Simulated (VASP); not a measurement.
Level of theory: PBEsol GGA, VASP's PBE PAW potentials (set 64) (plane waves; VASP). For the alloy's cell: Run with 520 eV cut-off, 13×13×4 Γ-centred mesh, tetrahedra with Blöchl corrections, potentials Zr_sv C Ti_sv.

```csv
end member,E (eV/atom),V (Å³/atom),gap (eV)
TiC (rock salt),-9.9009,9.90,0.00
ZrC (rock salt),-10.2863,12.75,0.00
```

An ordered cell with a fraction 0.75 of the second end member relaxes to

TiZr₃C₄ has the trigonal space group R-3m, hexagonal axes (No. 166), Pearson symbol hR8. Lattice parameters: a = 3.2468 Å, b = 3.2468 Å, c = 31.6810 Å, α = 90.00°, β = 90.00°, γ = 120.00°. Zr1 on 6c sees 6 C at 2.315–2.318 Å and 3 Ti at 3.170 Å. Zr2 on 3a is surrounded by 6 C at 2.316 Å (octahedral). C1 on 6c has 6 Zr at 2.316 Å (octahedral). C2 on 6c is surrounded by 3 Ti at 2.225 Å and 3 Zr at 2.315 Å (octahedral). Ti on 3b is surrounded by 6 C at 2.225 Å and 6 Zr at 3.170 Å and 6 Ti at 3.247 Å. (Neighbours: up to the widest gap in distance over summed covalent radii, below 1.35, at either atom; cation-cation and far metal-metal contacts left out.)
(The calculation used a cell of 8 atoms; values per cell refer to that cell.)

Estimate the mixing energy, the deviation from a linear volume and the gap.

Its energy is -10.1464 eV/atom, so the mixing energy is 44 meV/atom. The volume of 12.05 Å³/atom lies +0.1 % from the linear mean. The cell is without a gap at this level.
